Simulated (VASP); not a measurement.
Level of theory: rev-vdW-DF2, VASP's PBE PAW potentials (set 64) (plane waves; VASP).

VASP input:

### POSCAR
```
Cu3Au
1
    3.8261896835     0.0000000000     0.0000000000
    0.0000000000     3.8261896835     0.0000000000
    0.0000000000     0.0000000000     3.8261896835
Cu Au
3 1
Direct
  0.0000000000   0.5000000000   0.5000000000
  0.5000000000   0.0000000000   0.5000000000
  0.5000000000   0.5000000000   0.0000000000
  0.0000000000   0.0000000000   0.0000000000
```

INCAR:
```
AGGAC = 0.0
ALGO = Normal
EDIFF = 1E-7
ENCUT = 520
GGA = MK
ISIF = 2
ISMEAR = 1
LASPH = T
LCHARG = F
LMAXMIX = 6
LREAL = F
LUSE_VDW = T
LWAVE = F
NELM = 100
PARAM1 = 0.1234568
PARAM2 = 0.7114
PREC = Accurate
SIGMA = 0.1
SYSTEM = Cu3Au
ZAB_VDW = -1.8867
```

**KPOINTS**
```
Automatic mesh
0
Gamma
  8 8 8
```

POTCAR, in this order: Cu Au (PBE.64 set). Program: vasp_std.

Output

OSZICAR:
```
       N       E                     dE             d eps       ncg     rms          rms(c)
DAV:   1     0.364608346183E+03    0.36461E+03   -0.20665E+04  1860   0.269E+03
DAV:   2     0.281501950184E+02   -0.33646E+03   -0.32724E+03  1822   0.441E+02
DAV:   3    -0.605463624332E+01   -0.34205E+02   -0.32437E+02  2362   0.178E+02
DAV:   4    -0.731752467346E+01   -0.12629E+01   -0.12508E+01  2554   0.365E+01
DAV:   5    -0.733518352110E+01   -0.17659E-01   -0.17560E-01  2644   0.360E+00    0.144E+01
DAV:   6    -0.596779761619E+01    0.13674E+01   -0.27479E+01  2122   0.117E+02    0.748E+00
DAV:   7    -0.478899292967E+01    0.11788E+01   -0.69299E+00  2224   0.865E+01    0.425E+00
DAV:   8    -0.479278315048E+01   -0.37902E-02   -0.45336E-01  2416   0.748E+00    0.294E+00
DAV:   9    -0.479967348347E+01   -0.68903E-02   -0.29967E-01  2814   0.131E+01    0.193E+00
DAV:  10    -0.476800961350E+01    0.31664E-01   -0.15401E-01  2976   0.108E+01    0.167E-01
DAV:  11    -0.476899047836E+01   -0.98086E-03   -0.15156E-02  2656   0.148E+00    0.209E-01
DAV:  12    -0.476885327251E+01    0.13721E-03   -0.29164E-04  2780   0.223E-01    0.869E-02
DAV:  13    -0.476880257803E+01    0.50694E-04   -0.21011E-04  2552   0.145E-01    0.223E-02
DAV:  14    -0.476880214556E+01    0.43247E-06   -0.15105E-05  2294   0.384E-02    0.112E-02
DAV:  15    -0.476880211715E+01    0.28411E-07   -0.70660E-07  2072   0.133E-02
   1 F= -.47688021E+01 E0= -.47687889E+01  d E =-.395305E-04
```

### OUTCAR
```
------------------------ aborting loop because EDIFF is reached ----------------------------------------
  FORCE on cell =-STRESS in cart. coord.  units (eV):
  Direction    XX          YY          ZZ          XY          YZ          ZX
  --------------------------------------------------------------------------------------
  Total       -2.4491813     -2.4491813     -2.4491813      0.0000000      0.0000000      0.0000000
  in kB      -70.0538529    -70.0538529    -70.0538529      0.0000000      0.0000000      0.0000000
  external PRESSURE =     -70.0538529 kB  Pullay stress =       0.0000000 kB
  volume of cell :       56.01
      direct lattice vectors                 reciprocal lattice vectors
     3.826189683  0.000000000  0.000000000     0.261356619  0.000000000  0.000000000
     0.000000000  3.826189683  0.000000000     0.000000000  0.261356619  0.000000000
     0.000000000  0.000000000  3.826189683     0.000000000  0.000000000  0.261356619
  FREE ENERGIE OF THE ION-ELECTRON SYSTEM (eV)
  ---------------------------------------------------
  free  energy   TOTEN  =        -4.7688021171 eV

  energy  without entropy=       -4.7687625866  energy(sigma->0) =       -4.76878894
```
(Selected blocks of OUTCAR.)

The compound is Cu3Au in the L1_2 structure. This cell is one point of a volume scan, at 1.06 of the reference volume.
